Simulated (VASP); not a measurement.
Data:

```cif
data_N4Nb4
_chemical_formula_sum 'Nb4 N4'
_space_group_name_H-M_alt 'Fm-3m'
_space_group_IT_number 225
_space_group_name_Hall '-F 4 2 3'
_cell_length_a 4.37735
_cell_length_b 4.37735
_cell_length_c 4.37735
_cell_angle_alpha 90.000
_cell_angle_beta 90.000
_cell_angle_gamma 90.000
loop_
_atom_site_label
_atom_site_type_symbol
_atom_site_symmetry_multiplicity
_atom_site_Wyckoff_symbol
_atom_site_fract_x
_atom_site_fract_y
_atom_site_fract_z
_atom_site_occupancy
Nb1 Nb 4 a 0.00000 0.00000 0.00000 1
N1 N 4 b 0.50000 0.50000 0.50000 1
```
(The calculation used a cell of 2 atoms; values per cell refer to that cell.)

These are PBEsol GGA, VASP's PBE PAW potentials (set 64) (plane waves; VASP 6.6.1) values and carry that method's errors. Run with 600 eV cut-off, 14×14×14 Γ-centred mesh, first-order Methfessel-Paxton smearing of 0.10 eV, potentials Nb_sv N.

Each relaxation starts from this cell; other phases were not tried.

Problem. The cell is relaxed at 2 GPa. What happens?

Solution. The volume per atom goes from 10.48 to 10.42 Å³ (-0.6 %), and the cell becomes a = b = c = 4.369 Å, α = β = γ = 90.00°, space group Fm-3m.

Problem. The cell is relaxed at 15 GPa. What happens?

Solution. The volume per atom goes from 10.48 to 10.07 Å³ (-4.0 %), and the cell becomes a = b = c = 4.3183 Å, α = β = γ = 90.00°, space group Fm-3m.

Failed runs are left out, and for metals the shear rows, which the mesh's noise covers.

The compound is NbN in the rock salt structure, the cubic δ form, which competes with hexagonal ones. VASP warned that the highest band is occupied, so more bands are needed.
